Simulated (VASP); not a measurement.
# HW2CS4 in VASP: notebook, part 3 of 3

VASP 6.6.1.

### Step 6. Single point, PBE

Input file INCAR:

```
SYSTEM = HW2CS4
PREC = Accurate
ENCUT = 520
EDIFF = 1E-7
ISMEAR = 0
SIGMA = 0.05
LREAL = Auto
LASPH = .True.
NELM = 100
ALGO = Fast
ISIF = 2
LWAVE = .False.
LCHARG = .True.
GGA = PE
LELF = .True.
LVHAR = .True.
NBANDS = 71
```

Input file KPOINTS:

```
regular mesh
0
Gamma
  2 2 1
  0 0 0
```

Input file POSCAR:

```
HW2CS4
1.0
    6.3600000000      0.0000000000      0.0000000000
   -3.1800000000      5.5079220000      0.0000000000
    0.0000000000      0.0000000000     14.1500000000
W S C H
4 8 2 2
Direct
   -0.0281645564     -0.0094171631      0.1306185866
   -0.0281020689      0.4906307678      0.1305942049
    0.4718487066     -0.0094632785      0.1305267138
    0.4718635550      0.4906727074      0.1305440989
    0.3053078407      0.1573244864      0.2415649470
    0.3051276680      0.1572531347      0.0195816254
    0.3052323051      0.6572988869      0.2415941343
    0.3051381356      0.6572357052      0.0195297527
    0.8051109717      0.1572386101      0.2415707420
    0.8052632925      0.1572838177      0.0195746290
    0.8051307114      0.6572246303      0.2415948410
    0.8052519145      0.6573252127      0.0195784452
    1.0583552154      0.5040610597      0.5645093993
    0.8694289518      0.4101270860      0.5213248763
    1.2259279521      0.5873165960      0.6028804947
    0.7018990242      0.3269191176      0.4829283392
```

Potentials or basis: VASP PAW PBE potentials, release 64 (W_sv, S, C, H).

Launch:

```bash
$ cat potpaw_PBE.64/W_sv/POTCAR potpaw_PBE.64/S/POTCAR potpaw_PBE.64/C/POTCAR potpaw_PBE.64/H/POTCAR > POTCAR
$ mpirun -np 1 vasp_std > vasp.out
```

OUTCAR:

```text
SYSTEM = HW2CS4
   PREC = Accurate
   ENCUT = 520
   EDIFF = 1E-7
   ISMEAR = 0
   LREAL = Auto
   LASPH = .True.
   NELM = 100
   ISIF = 2
   GGA = PE

 ion  position               nearest neighbor table
   1  0.972  0.991  0.131-   9 2.42  11 2.42  12 2.42   5 2.42  10 2.42   6 2.42   4 3.18   3 3.18
                             2 3.18   2 3.18   3 3.18   4 3.18
   2  0.972  0.491  0.131-   7 2.42   9 2.42  11 2.42  12 2.42   8 2.42  10 2.42   3 3.18   4 3.18
                             1 3.18   1 3.18   4 3.18   3 3.18
   3  0.472  0.991  0.131-   8 2.42  10 2.42   6 2.42   9 2.42   7 2.42   5 2.42   4 3.18   2 3.18
                             1 3.18   1 3.18   2 3.18   4 3.18
   4  0.472  0.491  0.131-  12 2.42   8 2.42   6 2.42   7 2.42  11 2.42   5 2.42   3 3.18   1 3.18
                             2 3.18   2 3.18   1 3.18   3 3.18
   5  0.305  0.157  0.242-   1 2.42   4 2.42   3 2.42
   6  0.305  0.157  0.020-   3 2.42   4 2.42   1 2.42
   7  0.305  0.657  0.242-   2 2.42   4 2.42   3 2.42
   8  0.305  0.657  0.020-   3 2.42   4 2.42   2 2.42
   9  0.805  0.157  0.242-   1 2.42   2 2.42   3 2.42
  10  0.805  0.157  0.020-   3 2.42   1 2.42   2 2.42
  11  0.805  0.657  0.242-   1 2.42   2 2.42   4 2.42
  12  0.805  0.657  0.020-   4 2.42   1 2.42   2 2.42
  13  0.058  0.504  0.565-  15 1.07  14 1.21
  14  0.869  0.410  0.521-  16 1.07  13 1.21
  15  0.226  0.587  0.603-  13 1.07
  16  0.702  0.327  0.483-  14 1.07

  LATTYP: Found a hexagonal cell.
 ALAT       =     6.3600000000
 C/A-ratio  =     2.2248427673

  Lattice vectors:

 A1 = (   6.3600000000,   0.0000000000,   0.0000000000)
 A2 = (  -3.1800000000,   5.5079220000,   0.0000000000)
 A3 = (   0.0000000000,   0.0000000000,  14.1500000000)

Analysis of symmetry for initial positions (statically):
=====================================================================
 Subroutine PRICEL returns:
 Original cell was already a primitive cell.

 Routine SETGRP: Setting up the symmetry group for a
 hexagonal supercell.

 Subroutine GETGRP returns: Found  1 space group operations
 (whereof  1 operations were pure point group operations)
 out of a pool of 24 trial point group operations.

The static configuration has the point symmetry C_1 .

Analysis of symmetry for dynamics (positions and initial velocities):
=====================================================================
 Subroutine PRICEL returns:
 Original cell was already a primitive cell.

 Routine SETGRP: Setting up the symmetry group for a
 hexagonal supercell.

 Subroutine GETGRP returns: Found  1 space group operations
 (whereof  1 operations were pure point group operations)
 out of a pool of 24 trial point group operations.

The dynamic configuration has the point symmetry C_1 .

 Subroutine INISYM returns: Found  1 space group operations
 (whereof  1 operations are pure point group operations),
 and found     1 'primitive' translations

----------------------------------------------------------------------------------------

                                     Primitive cell

  volume of cell :     495.6799

  direct lattice vectors                    reciprocal lattice vectors
     6.360000000  0.000000000  0.000000000     0.157232704  0.090778337  0.000000000
[... 74 lines left out ...]
  0.500000  0.500000  0.000000      1.000000
   k-points           NKPTS =      4   k-points in BZ     NKDIM =      4   number of bands    NBANDS=     71
   number of dos      NEDOS =    301   number of ions     NIONS =     16
   total plane-waves  NPLWV = 248832
   dimension x,y,z NGX =    48 NGY =   48 NGZ =  108
   dimension x,y,z NGXF=    96 NGYF=   96 NGZF=  216
   ions per type =               4   8   2   2
   NGX,Y,Z   is equivalent  to a cutoff of  12.55, 12.55, 12.69 a.u.
   NGXF,Y,Z  is equivalent  to a cutoff of  25.09, 25.09, 25.38 a.u.
 SYSTEM =  HW2CS4
   PREC   = accura    normal or accurate (medium, high low for compatibility)
   ISTART =      0    job   : 0-new  1-cont  2-samecut
   ICHARG =      2    charge: 1-file 2-atom 10-const
   ISPIN  =      1    spin polarized calculation?
   LNONCOLLINEAR =      F non collinear calculations
   LSORBIT =      F    spin-orbit coupling
   LASPH  =      T    aspherical Exc in radial PAW
   ENCUT  =  520.0 eV  38.22 Ry    6.18 a.u.  11.83 11.83 26.31*2*pi/ulx,y,z
   NELM   =    100;   NELMIN=  2; NELMDL= -5     # of ELM steps
   EDIFF  = 0.1E-06   stopping-criterion for ELM
   LREAL  =      T    real-space projection
   EDIFFG = 0.1E-05   stopping-criterion for IOM
   NSW    =      0    number of steps for IOM
   IBRION =     -1    ionic relax: 0-MD 1-quasi-New 2-CG
   NFREE  =      0    steps in history (QN), initial steepest desc. (CG)
   ISIF   =      2    stress and relaxation
   ISYM   =      2    0-nonsym 1-usesym 2-fastsym
   POTIM  = 0.5000    time-step for ionic-motion
   TEBEG  =    0.0;   TEEND  =   0.0 temperature during run
   PSTRESS=    0.0 pullay stress
   NELECT =     114.0000    total number of electrons
   NUPDOWN=      -1.0000    fix difference up-down
   EMIN   =  10.00;   EMAX   =-10.00  energy-range for DOS
   EFERMI =   0.00;   METHOD = LEGACY
   ISMEAR =     0;   SIGMA  =   0.05  broadening in eV -4-tet -1-fermi 0-gaus
   EFERMI_NEDOS =   21; number of points for ismear=-14 and -15
   IALGO  =     68    algorithm
   IMIX   =      4    mixing-type and parameters
     AMIX     =   0.40;   BMIX     =  1.00
     AMIX_MAG =   1.60;   BMIX_MAG =  1.00
  volume/ion in A,a.u.               =      30.98       209.06
  Fermi-wavevector in a.u.,A,eV,Ry     =   1.003019  1.895432 13.688113  1.006048
  Thomas-Fermi vector in A             =   2.135544
   LORBIT       =      0    0 simple, 1 ext, 2 COOP (PROOUT), +10 PAW based schemes
   GGA     = PE    functional components
   LHFCALC =     F    Hartree Fock is set to
   AEXX    =    0.0000 exact exchange contribution
   IVDW    =     0    specifies the selected vdW correction
   LEPSILON=     F    determine dielectric tensor
   LRPA    =     F    only Hartree local field effects (RPA)
 non-spin polarized calculation
 RMM-DIIS sequential band-by-band and
 Gauss-broadening in eV      SIGMA  =   0.05
  energy-cutoff  :      520.00
  volume of cell :      495.68
 maximum number of plane-waves:     13368
 NGX is ok and might be reduce to    48
   NGX = 23   NGY = 23   NGZ = 53

 number of electron     114.0000002 magnetization

 Free energy of the ion-electron system (eV)
  ---------------------------------------------------
  ext. energy  EPLUGINS =         0.00000000
  ---------------------------------------------------
  free energy    TOTEN  =      -117.89871113 eV

  energy without entropy =     -117.89871113  energy(sigma->0) =     -117.89871113

 E-fermi :   0.4712     XC(G=0):  -6.3828

 val. band max:        0.0175062178   @ k =   0.0000   0.0000   0.0000
 cond. band min:       2.3746445192   @ k =   0.5000  -0.0000   0.0000
 fundamental gap:      2.3571383014
 Fermi energy:         0.4712265060

 k-point     1 :       0.0000    0.0000    0.0000
  band No.  band energies     occupation
      1     -73.9397      2.00000
      2     -73.9245      2.00000
      3     -73.9220      2.00000
      4     -73.9214      2.00000
      5     -38.3568      2.00000
      6     -38.3567      2.00000
[... 277 lines left out ...]
     68       3.4945      0.00000
     69       3.5026      0.00000
 [bands above 69 left out]

------------------------ aborting loop because EDIFF is reached ----------------------------------------

  FORCE on cell =-STRESS in cart. coord.  units (eV):
  Direction    XX          YY          ZZ          XY          YZ          ZX
  --------------------------------------------------------------------------------------
  -------------------------------------------------------------------------------------
  Total        0.7150248      0.7319433     -0.1151824     -0.0084049      0.0181436      0.0266661
  in kB        2.3111617      2.3658472     -0.3723021     -0.0271672      0.0586452      0.0861923
  external PRESSURE =       1.4349023 kB  Pullay stress =       0.0000000 kB

 VOLUME and BASIS-vectors are now :
 -----------------------------------------------------------------------------
  energy-cutoff  :      520.00
  volume of cell :      495.68
      direct lattice vectors                 reciprocal lattice vectors
     6.360000000  0.000000000  0.000000000     0.157232704  0.090778337  0.000000000
    -3.180000000  5.507922000  0.000000000     0.000000000  0.181556674  0.000000000
     0.000000000  0.000000000 14.150000000     0.000000000  0.000000000  0.070671378

 POSITION                                       TOTAL-FORCE (eV/Angst)
 -----------------------------------------------------------------------------------
      3.03082      5.45605      1.84825         0.001031      0.000695     -0.001110
      4.62107      2.70236      1.84791         0.000534      0.000316     -0.000513
     -0.14895      5.45580      1.84695         0.000684      0.000607     -0.000063
      1.44071      2.70259      1.84720         0.000754      0.000684     -0.000227
      1.44147      0.86653      3.41814        -0.001754     -0.000926      0.003060
      1.44055      0.86614      0.27708        -0.000620     -0.000310     -0.002895
[... 8 lines left out ...]
     -0.43076      3.23489      8.53076        -0.012487     -0.006952     -0.009008
      3.42447      1.80065      6.83344         0.012724      0.006255      0.008390
 -----------------------------------------------------------------------------------
    total drift:                               -0.011685     -0.004825      0.007128

  FREE ENERGIE OF THE ION-ELECTRON SYSTEM (eV)
  ---------------------------------------------------
  free  energy   TOTEN  =      -117.8987111302 eV

  energy  without entropy=     -117.8987111302  energy(sigma->0) =     -117.89871113
```

It took 7.3 min on 1 thread of AMD EPYC 7R13 (Zen 3), shared host; peak memory 0.55 GiB.

Results:

| Quantity | Value |
| --- | --- |
| Free energy | -117.8987 eV |
| Largest force | 0.111 eV/Å |
| Band gap on the k mesh | 2.36 eV, indirect (least direct gap 2.89 eV) |

Forces in eV/Å, atoms in the order of the input:
```
W    0.001  0.001 -0.001
W    0.001  0.000 -0.001
W    0.001  0.001  0.000
W    0.001  0.001  0.000
S   -0.002 -0.001  0.003
S   -0.001  0.000 -0.003
S   -0.001 -0.001  0.002
S   -0.001  0.000 -0.003
S   -0.001  0.000  0.003
S   -0.001 -0.001 -0.003
S   -0.001  0.000  0.003
S   -0.001  0.000 -0.003
C    0.084  0.046  0.055
C   -0.079 -0.044 -0.052
H   -0.012 -0.007 -0.009
H    0.013  0.006  0.008
```

Caveat: the k mesh is coarse (spacing up to 0.57 Å⁻¹), so the values aren't converged; the standard files for N, O and F lose accuracy on very short bonds; spin-orbit coupling is left out, which moves the levels of the heavy elements.
